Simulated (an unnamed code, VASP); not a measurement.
# Cross-check of Mo2NCl2 (Mo2NCl2 MXene bilayer, AA) between VASP and the unnamed code, part 2 of 2

Aim: how closely do two programs agree when they are given the same cell, functional and k mesh? The cell is taken from a series of runs on this material, whose earlier steps may have relaxed, scaled, displaced or heated it; both programs get it as it stands.

VASP 6.6.1 and the unnamed code.

So far: The starting structure; VASP: single point, PBE with D3(BJ).

## Step 3: unnamed code: single point, PBE with D3(BJ)

Level of this step: the unnamed code beside VASP: Kohn-Sham DFT, plane waves, PBE with D3(BJ) (unnamed code).

The unnamed code runs on its default PAW (the set named soft_2) files.

The same cell, functional, mesh and smearing now go to the unnamed code, which takes its cutoff from its data sets.

The input, input.yaml:

```yaml
crystal:
  lattice:
    - [2.9606179863, 0.0, 0.0]
    - [-1.4803089932, 2.5639703871, 0.0]
    - [0.0, 0.0, 33.8442266764]
  atoms:
    - { symbol: Cl, position: [0.3333333333, 0.6666666667, 0.2659242324] }
    - { symbol: Mo, position: [0.6666666667, 0.3333333333, 0.3197933859] }
    - { symbol: "N", position: [0.0, 0.0, 0.360184004] }
    - { symbol: Mo, position: [0.3333333333, 0.6666666667, 0.4005856255] }
    - { symbol: Cl, position: [0.6666666667, 0.3333333333, 0.4543381846] }
    - { symbol: Cl, position: [0.3333333333, 0.6666666667, 0.5456618154] }
    - { symbol: Mo, position: [0.6666666667, 0.3333333333, 0.5994143745] }
    - { symbol: "N", position: [0.0, 0.0, 0.639815996] }
    - { symbol: Mo, position: [0.3333333333, 0.6666666667, 0.6802066141] }
    - { symbol: Cl, position: [0.6666666667, 0.3333333333, 0.7340757676] }
kpoints:
  mp_grid: { grid: [18, 18, 1] }
  band_path:
    path: [[0, 0, 0], [0.5, 0, 0], [0.33333333, 0.33333333, 0], [0, 0, 0]]
    npoints: 16
hamiltonian:
  xc: pbe
  dispersion: d3bj
scf:
  occupations: { method: fermi_dirac, width: 0.02585 }
  convergence: { dr2_threshold: 1.0e-10 }
efield:
  axis: 3
  dipole_correction: true
  ramp_position: 0.97
  ramp_width: 0.06
  amplitude: 0
output:
  dos: { projected: true, e_range: [-6, 5] }
  bader: true
  write_potential: true
  write_density: true
  volumetric_format: npy
  elf: true
```

The run is started by

```console
$ dft run input.yaml --threads 4 --pin off --max-ram 6144MiB --backend cpu --events-out ev --progress --plain --runs-dir out
```

Numbers of over 12 decimals in the logs are rounded to 6 here.

Output:

```text
Engine: dft, x86_64-unknown-linux-gnu
Pseudopotentials: kind: paw
Pseudopotential: Cl, paw, valence charge 7, recommended cutoff 420 eV (normal), Cl.paw
Pseudopotential: Mo, paw, valence charge 14, recommended cutoff 420 eV (normal), Mo.paw
Pseudopotential: N, paw, valence charge 5, recommended cutoff 420 eV (normal), N.paw
Functional definition: PBE
  parameter kappa = 0.804
  parameter beta = 0.066725
  exchange = pbe_x(kappa = kappa, mu = beta*pi^2/3)
  correlation = pbe_c(beta = beta)
Crystal: 10 atoms, lattice volume = 256.909 Å³
Basis set: ecut = 420 eV, 4925 PW (Γ)
Bands: 57, of which v1, the nominal top of the filled ones, is band 47 counted from 1 (46 counted from 0)
Symmetry: 6 space group operations
k-points: 37 of 324 (time reversal used)
Non-local potential: Cl, projectors of the file, l = 0: 2, l = 1: 2, l = 2: 2
Non-local potential: Mo, projectors of the file, l = 0: 3, l = 1: 2, l = 2: 2, l = 3: 1
Non-local potential: N, projectors of the file, l = 0: 2, l = 1: 2, l = 2: 1
PAW form: soft (Blöchl's): semilocal exchange-correlation on the pseudo side does not see the compensation charge
PAW one-centre angular grid: Cl, 110 points (default); XC on 64 Gauss nodes
PAW one-centre angular grid: Mo, 590 points (default); XC on 64 Gauss nodes
PAW one-centre angular grid: N, 110 points (default); XC on 64 Gauss nodes
Initial density: superposition of atomic densities (neutral atoms: chi_scale 0, normalization atom), corrected by the library's trained network
Initial wavefunctions: pseudopotential atomic-orbital guess
Functional: x = pbe(κ = 0.804, μ = 0.219515), c = pbe(β = 0.066725)
SCF iter   1: F=—  HF=-24916.323844 eV  |F-HF|=—  |Δ(HF+E_count)|=         —  Δρ=8.74e-3  dr2=6.00e-1  ethr=1.77e-3  p=0.000 e·Å  D=2.08e-13 V/Å  ΔV_dip=-0.00 eV  dr2_dipole=3.99e-7  V_vac-E_F(+/−)=5.27/5.27 eV  ⟨swp⟩=8.6  Hψ=10009  notcnv=0  defer=11
efield: sawtooth ramp at fractional position 0.9700 (set: `efield.ramp_position`, or a place that a band, a saddle search or an elastic batch's reference lends), width 0.0600; the density the first Hamiltonian is built on has a dipole p = 0.000 e·Å; the dipole correction subtracts the counter field D = 2.08e-13 V/Å, which shifts the + side's vacuum level by -0.00 eV against the − side's; the planar-averaged density in the ramp window peaks in size at 2.8e-5 e/Å³
preconditioner: auto → LDOS  [metal: Δε(μ)=0.008 eV  Ē_g=8.385 eV  σ=0.026 eV  W_gap=0.08  n_scr=24 (ndim 8)  ℏωp=18.2 eV  f_vac=0.445  D(μ)=6.17/eV (n_scr^D=22)  β→1.0]
SCF iter   2: F=—  HF=-24916.277360 eV  |F-HF|=—  |Δ(HF+E_count)|=   4.65e-2  Δρ=4.72e-3  dr2=6.41e-2  ethr=6.38e-4  p=-0.000 e·Å  D=-2.49e-4 V/Å  ΔV_dip=0.01 eV  dr2_dipole=1.61e-5  V_vac-E_F(+/−)=4.23/4.22 eV  ⟨swp⟩=2.1  Hψ=3505  notcnv=0  defer=93
SCF iter   3: F=—  HF=-24916.265935 eV  |F-HF|=—  |Δ(HF+E_count)|=   1.14e-2  Δρ=1.34e-3  dr2=7.61e-3  ethr=6.82e-5  p=-0.000 e·Å  D=-5.91e-6 V/Å  ΔV_dip=0.00 eV  dr2_dipole=1.30e-7  V_vac-E_F(+/−)=4.33/4.33 eV  ⟨swp⟩=2.9  Hψ=3696  notcnv=0  defer=97
SCF iter   4: F=—  HF=-24916.264577 eV  |F-HF|=—  |Δ(HF+E_count)|=   1.36e-3  Δρ=2.85e-4  dr2=3.21e-4  ethr=8.10e-6  p=-0.000 e·Å  D=-1.91e-5 V/Å  ΔV_dip=0.00 eV  dr2_dipole=1.08e-8  V_vac-E_F(+/−)=4.26/4.26 eV  ⟨swp⟩=2.6  Hψ=3539  notcnv=0  defer=97
SCF iter   5: F=—  HF=-24916.264525 eV  |F-HF|=—  |Δ(HF+E_count)|=   5.21e-5  Δρ=6.46e-5  dr2=9.81e-6  ethr=3.42e-7  p=-0.000 e·Å  D=-5.80e-6 V/Å  ΔV_dip=0.00 eV  dr2_dipole=2.55e-10  V_vac-E_F(+/−)=4.26/4.26 eV  ⟨swp⟩=2.6  Hψ=3655  notcnv=0  defer=97
SCF iter   6: F=—  HF=-24916.264529 eV  |F-HF|=—  |Δ(HF+E_count)|=   3.65e-6  Δρ=2.10e-5  dr2=1.02e-6  ethr=1.04e-8  p=-0.000 e·Å  D=-1.69e-6 V/Å  ΔV_dip=0.00 eV  dr2_dipole=2.43e-9  V_vac-E_F(+/−)=4.26/4.26 eV  ⟨swp⟩=2.6  Hψ=4067  notcnv=0  defer=97
SCF iter   7: F=—  HF=-24916.264701 eV  |F-HF|=—  |Δ(HF+E_count)|=   1.72e-4  Δρ=4.80e-6  dr2=5.31e-8  ethr=1.08e-9  p=0.000 e·Å  D=7.23e-8 V/Å  ΔV_dip=-0.00 eV  dr2_dipole=6.77e-10  V_vac-E_F(+/−)=4.26/4.26 eV  ⟨swp⟩=2.3  Hψ=3421  notcnv=0  defer=97
SCF iter   8: F=—  HF=-24916.264701 eV  |F-HF|=—  |Δ(HF+E_count)|=   4.04e-8  Δρ=1.39e-6  dr2=5.39e-9  ethr=5.65e-11  p=-0.000 e·Å  D=-1.53e-7 V/Å  ΔV_dip=0.00 eV  dr2_dipole=2.25e-11  V_vac-E_F(+/−)=4.26/4.26 eV  ⟨swp⟩=2.5  Hψ=3920  notcnv=0  defer=97
SCF iter   9: F=—  HF=-24916.264701 eV  |F-HF|=—  |Δ(HF+E_count)|=  9.75e-10  Δρ=3.92e-7  dr2=7.41e-10  ethr=5.74e-12  p=0.000 e·Å  D=6.12e-8 V/Å  ΔV_dip=-0.00 eV  dr2_dipole=8.69e-13  V_vac-E_F(+/−)=4.26/4.26 eV  ⟨swp⟩=2.3  Hψ=3623  notcnv=0  defer=97
SCF iter  10: F=-24916.264701 eV  HF=-24916.264701 eV  |F-HF|=1.89e-10  |Δ(HF+E_count)|=  1.46e-11  Δρ=1.24e-7  dr2=5.19e-11  ethr=1.00e-12  p=-0.000 e·Å  D=-1.17e-8 V/Å  ΔV_dip=0.00 eV  dr2_dipole=1.47e-13  V_vac-E_F(+/−)=4.26/4.26 eV  ⟨swp⟩=8.9  Hψ=7812  notcnv=0
SCF 1 converged in 10 iterations: F = -24916.264701 eV  dr2 = 5.19e-11
  greatest PAW one-centre occupation: 0.998 electrons in one spin orbital (limit 2), on the Mo atom at site 3 (counted from 0), in its partial waves of l = 0
NSCF: frozen V_eff on 49 k-points
efield: sawtooth ramp at fractional position 0.9700 (kept from the solve that this one continues, or follows in the run), width 0.0600; the density the first Hamiltonian is built on has a dipole p = -0.000 e·Å; the dipole correction subtracts the counter field D = -1.17e-8 V/Å, which shifts the + side's vacuum level by +0.00 eV against the − side's; the planar-averaged density in the ramp window peaks in size at 5.0e-6 e/Å³
WARN: The output density's exchange-correlation potential varies sharply where the density is thin. Do not read a vacuum level from v_tot or v_xc, or from such a field of the output density. On a cell that repeats whose density bears no net charge and no dipole along the vacuum's axis use v_es (v_loc + v_h of the components); under efield.dipole_correction with no amplitude use v_es + v_field, which holds any externa [...]
SCF converged after 10 iterations
Free energy (F): -24916.264701 eV
Harris-Foulkes:  -24916.264701 eV  (|F-HF|=1.89e-10)
Internal energy: -24916.251970 eV  (E = F + TS)
E sigma→0 (E₀):  -24916.258335 eV
Entropy (-TS):   -0.012731 eV (-1.273 meV/atom)
Fermi energy:    6.296817 eV
Dipole field:    D = 0.000000 V/Å  (p = 0.000001 e·Å, saw-weighted, corrected)
Work function:   Φ+ = 4.2583 eV   Φ− = 4.2583 eV
Levels:          The Fermi level and band energies are counted from a zero that moves with the ramp; work functions are not
--- Per-component energies (eV) ---
  E_band       = -1198.121641
  E_kinetic    = 2683.204565
  E_local      = -139787.375483  (includes V_loc(G=0)·N_el)
  E_nonlocal   = 778.867359
  E_hartree    = 68644.083177
  E_xc         = -1285.050191
  E_vxc        = -1560.824445  (∫ρ·V_xc dr)
  E_paw        = -15696.220659  (= ΣΔE_a)
  E_vpaw       = -600.160185  (= ΣTr[D̂ρ^β])
  E_aug_tail   = 0.000705  (compensation charges beyond the density's cutoff)
  E_efield     = 0.000000  (sawtooth field / dipole correction)
  E_vefield    = 0.000000  (∫n·V_field dr)
  E_ewald      = 59750.016282
  E_disp       = -3.777724  (pairwise vdW)
  E_smearing   = -0.012731  (= −TS)
  E_closure    = -0.000000  (closes the sum)
  Σ components = -24916.264701   (vs F -24916.264701, Δ=0.00e0)
--- Band table (eV; the first three rows and the last of 37) ---
  k-point 0: bands = [... 43 lower, 5.0161, 5.0238, 5.0238, 5.7521, 5.7723, 6.0535, 6.0535, 6.0545, ... 6 higher]
  k-point 1: bands = [... 43 lower, 4.9602, 5.0968, 5.1066, 5.7917, 5.8198, 6.0435, 6.0465, 6.1287, ... 6 higher]
  k-point 2: bands = [... 43 lower, 4.7199, 5.2705, 5.2813, 5.8044, 5.8382, 5.9765, 6.0023, 6.3174, ... 6 higher]
  k-point 36: bands = [... 43 lower, 5.9437, 5.9681, 5.9681, 5.9818, 5.9818, 7.2040, 7.2040, 7.2166, ... 6 higher]
--- Bader charges: 10 sites ---
  site symbol  charge [e]  shift [e]
     0     Cl     -0.5323     0.0005
     1     Mo      1.2582     0.0007
     2      N     -1.4515     0.0003
     3     Mo      1.2580     0.0007
     4     Cl     -0.5323     0.0005
     5     Cl     -0.5323     0.0005
     6     Mo      1.2580     0.0007
     7      N     -1.4515     0.0003
     8     Mo      1.2582     0.0007
     9     Cl     -0.5323     0.0005
  estimated error of the sums over rays = 5.1e-4 e
```

It took 28 s on 4 threads of Intel Xeon Platinum 8488C (Sapphire Rapids), shared host; peak memory 1 GiB.

In the SCF lines HF is the Harris–Foulkes energy and dr2 the Hartree energy of the density residual, in eV; the loop may stop once dr2 is under the threshold and the program's other checks hold. Hψ counts applications of the Hamiltonian.

## Step 4: Side by side

Known differences besides the potentials themselves: the cutoff is 420 eV in the unnamed code and 520 eV in VASP. Total energies have different zeros and are not compared.

Both answers:

| quantity | unnamed code | VASP | difference |
| --- | --- | --- | --- |
| work function, lower of the two faces (eV) | 4.26 | 4.24 | +0.02 |
| work function, higher of the two faces (eV) | 4.26 | 4.24 | +0.02 |

Where the cell holds vacuum, a pressure given here is an average over it and none of the material.

## Step 5: What came out

```yaml
difference_in_work_function_higher_of_the_two_faces_single_point_pbe_with_d3_bj: 0.022 eV
```

**Reading.** The difference in work function, higher of the two faces is 0.022 eV (single point, PBE with D3(BJ)). Such differences can come from data sets, numerical settings and the points named under the comparisons, not from the functional's error against experiment.

[Lines on the potential files, build, host, timing and source positions are cut from VASP's logs without a mark.]

[Logs are printed without paths, hosts, clocks, repeated set-up lines and the standing remarks that a program may print on its own settings, such as how far it seeks lower states.]

[Hosts, paths, dates, database ids (printed as entryN), source tags and the programs' standing remarks are cut or masked in the printed files.]

[VASP runs that did not converge can be left out without a line of their own.]
